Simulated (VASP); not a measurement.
# GaF (F-43m) in VASP: notebook, part 2 of 2

VASP 6.6.1. The steps go on from the part before.

### Step 4. Relaxation of cell and atoms, revPBE+D3

File INCAR:

```
PREC = Accurate ; ENCUT = 600
EDIFF = 1E-6 ; ISMEAR = -1
SIGMA = 0.05 ; LREAL = False
LASPH = True ; NELM = 60
ALGO = Normal ; ISIF = 3
LWAVE = False ; LCHARG = False
GGA = RE ; IVDW = 11
IBRION = 2 ; NSW = 60
EDIFFG = -0.005
```

File KPOINTS:

```
regular mesh
0
Gamma
  9 9 9
```

File POSCAR:

```
GaF
1.0
    0.0000000000      2.5769602800      2.5769602800
    2.5769602800      0.0000000000      2.5769602800
    2.5769602800      2.5769602800      0.0000000000
Ga F
1 1
Direct
    0.2500000000      0.2500000000      0.2500000000
    0.0000000000      0.0000000000      0.0000000000
```

Potentials or basis: VASP PAW PBE potentials, release 64 (Ga_d, F).

Command:

```
cat potpaw_PBE.64/Ga_d/POTCAR potpaw_PBE.64/F/POTCAR > POTCAR
mpirun -np 1 vasp_std > vasp.out
```

OUTCAR:

```text
PREC = Accurate
   ENCUT = 600
   EDIFF = 1E-6
   ISMEAR = -1
   LREAL = False
   LASPH = True
   NELM = 60
   ISIF = 3
   GGA = RE
   IVDW = 11
   IBRION = 2
   NSW = 60
   EDIFFG = -0.005
 IVDW          = 11

 ion  position               nearest neighbor table
   1  0.250  0.250  0.250-   2 2.23   2 2.23   2 2.23   2 2.23
   2  0.000  0.000  0.000-   1 2.23   1 2.23   1 2.23   1 2.23

  LATTYP: Found a face centered cubic cell.
 ALAT       =     5.1539205600

  Lattice vectors:

 A1 = (   0.0000000000,   2.5769602800,   2.5769602800)
 A2 = (   2.5769602800,   0.0000000000,   2.5769602800)
 A3 = (   2.5769602800,   2.5769602800,   0.0000000000)

Analysis of symmetry for initial positions (statically):
=====================================================================
 Subroutine PRICEL returns:
[... 713 lines left out ...]

------------------------ aborting loop because EDIFF is reached ----------------------------------------
[... 75 lines left out ...]
--------------------------------------- Ionic step       11  -------------------------------------------

 number of electron      20.0000000 magnetization

 Free energy of the ion-electron system (eV)
  ---------------------------------------------------
  ext. energy  EPLUGINS =         0.00000000
  ---------------------------------------------------
  free energy    TOTEN  =        -7.06523035 eV

  energy without entropy =       -7.06523035  energy(sigma->0) =       -7.06523035

 E-fermi :   0.4755     XC(G=0):  -7.2968

 val. band max:       -0.6154020705   @ k =  -0.4444   0.4444   0.0000
 cond. band min:       2.1782715130   @ k =   0.4444   0.4444   0.0000
 fundamental gap:      2.7936735836
 Fermi energy:         0.4755108180

 k-point     1 :       0.0000    0.0000    0.0000
  band No.  band energies     occupation
      1     -21.8864      2.00000
      2     -13.9239      2.00000
      3     -13.9239      2.00000
      4     -13.9239      2.00000
      5     -13.9117      2.00000
      6     -13.9117      2.00000
      7      -4.1874      2.00000
      8      -3.2993      2.00000
      9      -3.2993      2.00000
     10      -3.2993      2.00000
     11       5.8566      0.00000
     12       5.8566      0.00000
     13       5.8566      0.00000
     14       9.2684      0.00000
[... 424 lines left out ...]
  FREE ENERGIE OF THE ION-ELECTRON SYSTEM (eV)
  ---------------------------------------------------
  free  energy   TOTEN  =        -7.5465312435 eV

  energy  without entropy=       -7.5465312435  energy(sigma->0) =       -7.54653124

 reached required accuracy - stopping structural energy minimisation
```

OSZICAR:

```text
N       E                     dE             d eps       ncg     rms          rms(c)
DAV:   1     0.134367071296E+03    0.13437E+03   -0.10891E+04   980   0.251E+03
DAV:   2     0.372879357730E+01   -0.13064E+03   -0.12488E+03  1132   0.426E+02
DAV:   3    -0.724156047065E+01   -0.10970E+02   -0.10877E+02  1058   0.103E+02
DAV:   4    -0.739684133988E+01   -0.15528E+00   -0.15524E+00  1170   0.140E+01
[... 96 lines left out ...]
  10 F= -.75465311E+01 E0= -.75465311E+01  d E =-.538219E-04
       N       E                     dE             d eps       ncg     rms          rms(c)
DAV:   1    -0.706523271444E+01    0.34056E-04   -0.37566E-05  1334   0.839E-02    0.111E-02
DAV:   2    -0.706523060379E+01    0.21107E-05   -0.10084E-05  1004   0.333E-02    0.351E-03
DAV:   3    -0.706523035397E+01    0.24982E-06   -0.63687E-07   490   0.101E-02
  11 F= -.75465312E+01 E0= -.75465312E+01  d E =-.539407E-04
```

Wall time 2.9 min (1 thread of AMD EPYC 7R13 (Zen 3), shared host); peak memory 0.16 GiB.

What came out:

```
Free energy                            : -7.5465 eV
Relaxed volume                         : 25.09 Å³/atom
Relaxed cell                           : a = 4.140 Å, b = 4.140 Å, c = 4.140 Å, α = 60.00°, β = 60.00°, γ = 60.00°
Space group after relaxing (to 0.05 Å) : F-43m (No. 216)
Energy gained by relaxing              : 377.5 meV/atom
Ionic steps                            : 11
Pressure after relaxing                : 0.0 GPa
Band gap on the k mesh                 : 2.79 eV, indirect (least direct gap 2.83 eV)
Dispersion energy per atom             : -0.241 eV
```

The path:
| step | energy change (eV) | largest force (eV/Å) | pressure (GPa) | volume (Å³) |
| --- | --- | --- | --- | --- |
| 1 | 0.0000 | 0.0000 | 15.42 | 34.23 |
| 2 | -0.5595 | 0.0000 | 4.52 | 43.05 |
| 3 | -0.7094 | 0.0000 | 5.50 | 47.19 |
| 4 | -0.6818 | 0.0000 | -3.24 | 56.25 |
| 5 | -0.7420 | 0.0000 | -1.68 | 52.38 |
| 6 | -0.7545 | 0.0000 | 0.44 | 49.79 |
| 7 | -0.7550 | 0.0000 | -0.10 | 50.30 |
| 8 | -0.7551 | 0.0000 | 0.03 | 50.17 |
| 9 | -0.7551 | 0.0000 | -0.06 | 50.18 |
| 10 | -0.7551 | 0.0000 | 0.04 | 50.17 |
| 11 | -0.7551 | 0.0000 | -0.01 | 50.18 |

Final structure:
```
Ga F
1.0
     0.00000    2.92744    2.92744
     2.92744    0.00000    2.92744
     2.92744    2.92744    0.00000
Ga F
1 1
Direct
  0.25000 0.25000 0.25000
  0.00000 0.00000 0.00000
```

Levels at points of the mesh, in eV from the valence-band top:
| k point | band 7 | band 8 | band 9 | band 10 | band 11 | band 12 | band 13 | band 14 |
| --- | --- | --- | --- | --- | --- | --- | --- | --- |
| (0.00, 0.00, 0.00) | -3.57 | -2.68 | -2.68 | -2.68 | 6.47 | 6.47 | 6.47 | 9.88 |

Caveat: the volume moved by over 15 % at a fixed basis, so the end points are rough; the PAW data sets were made with another functional, which shifts forces and pressure a little; an odd mesh through Γ misses points on the zone boundary, where band edges often lie.

### Step 5. Relaxation of cell and atoms, revPBE+D3(BJ)

File INCAR:

```
PREC = Accurate
ENCUT = 600
EDIFF = 1E-6
ISMEAR = -1
SIGMA = 0.05
LREAL = False
LASPH = True
NELM = 100
ALGO = Normal
ISIF = 3
LWAVE = False
LCHARG = False
GGA = RE
IVDW = 12
IBRION = 2
NSW = 40
EDIFFG = -0.01
```

KPOINTS is that of step 4.

POSCAR is that of step 4.

Command:

```
cat potpaw_PBE.64/Ga_d/POTCAR potpaw_PBE.64/F/POTCAR > POTCAR
mpirun -np 1 vasp_std > vasp.out
```

Run time: 3.3 min. Hardware: 1 thread of AMD EPYC 7R13 (Zen 3), shared host; peak memory 0.16 GiB.

The run converged. Its results:

* Free energy: -7.7722 eV
* Relaxed volume: 24.58 Å³/atom
* Relaxed cell: a = 4.112 Å, b = 4.112 Å, c = 4.112 Å, α = 60.00°, β = 60.00°, γ = 60.00°
* Space group after relaxing (to 0.05 Å): F-43m (No. 216)
* Energy gained by relaxing: 367.9 meV/atom
* Ionic steps: 15
* Pressure after relaxing: 0.0 GPa
* Band gap on the k mesh: 2.72 eV, indirect (least direct gap 2.76 eV)
* Dispersion energy per atom: -0.351 eV

Step by step:
| step | energy change (eV) | largest force (eV/Å) | pressure (GPa) | volume (Å³) |
| --- | --- | --- | --- | --- |
| 1 | 0.0000 | 0.0000 | 14.13 | 34.23 |
| 2 | -0.5309 | 0.0000 | 3.70 | 42.26 |
| 3 | -0.5685 | 0.0000 | 4.31 | 43.92 |
| 4 | -0.7087 | 0.0000 | 5.23 | 47.36 |
| 5 | -0.6328 | 0.0000 | -4.28 | 54.79 |
| 6 | -0.7168 | 0.0000 | -2.70 | 51.09 |
| 7 | -0.7359 | 0.0000 | -0.14 | 49.20 |
| 8 | -0.7353 | 0.0000 | 0.70 | 48.87 |
| 9 | -0.7356 | 0.0000 | 0.47 | 48.93 |
| 10 | -0.7358 | 0.0000 | 0.17 | 49.06 |
| 11 | -0.7357 | 0.0000 | -0.40 | 49.32 |
| 12 | -0.7357 | 0.0000 | -0.31 | 49.30 |
| 13 | -0.7358 | 0.0000 | -0.18 | 49.24 |
| 14 | -0.7359 | 0.0000 | 0.07 | 49.12 |
| 15 | -0.7359 | 0.0000 | -0.04 | 49.15 |

Final structure:
```
CELL_PARAMETERS angstrom
0.00000 2.90745 2.90745
2.90745 0.00000 2.90745
2.90745 2.90745 0.00000
ATOMIC_POSITIONS crystal
Ga 0.25000 0.25000 0.25000
F 0.00000 0.00000 0.00000
```

Levels at points of the mesh, in eV from the valence-band top:
| k point | band 8 | band 9 | band 10 | band 11 | band 12 | band 13 |
| --- | --- | --- | --- | --- | --- | --- |
| (0.00, 0.00, 0.00) | -2.81 | -2.81 | -2.81 | 6.49 | 6.49 | 6.49 |

Caveat: the volume moved by over 15 % at a fixed basis, so the end points are rough; the PAW data sets were made with another functional, which shifts forces and pressure a little; an odd mesh through Γ misses points on the zone boundary, where band edges often lie. revPBE gaps usually lie below the measured ones, often by a third to a half.

### Step 6. The runs side by side

```tsv
level	gap on the mesh (eV)	pressure (GPa)	relaxed volume (Å³/atom)
RPBE+D3(BJ)	2.70	-0.1	24.27
RPBE+D4	2.42	-0.1	22.52
revPBE+D3	2.79	0.0	25.09
revPBE+D3(BJ)	2.72	0.0	24.58
```

Alike in all rows: task relaxation of cell and atoms; potentials or basis VASP PAW PBE potentials, release 64 (Ga_d, F); no spin polarisation; cell relaxed; k mesh 9 × 9 × 9; cutoff (eV) 600; smearing fermi-dirac 0.05 eV.

Caveats: the volume moved by over 15 % at a fixed basis, so the end points are rough; the PAW data sets were made with another functional, which shifts forces and pressure a little; an odd mesh through Γ misses points on the zone boundary, where band edges often lie.

Absolute energies hang on the potentials; compare differences alone.
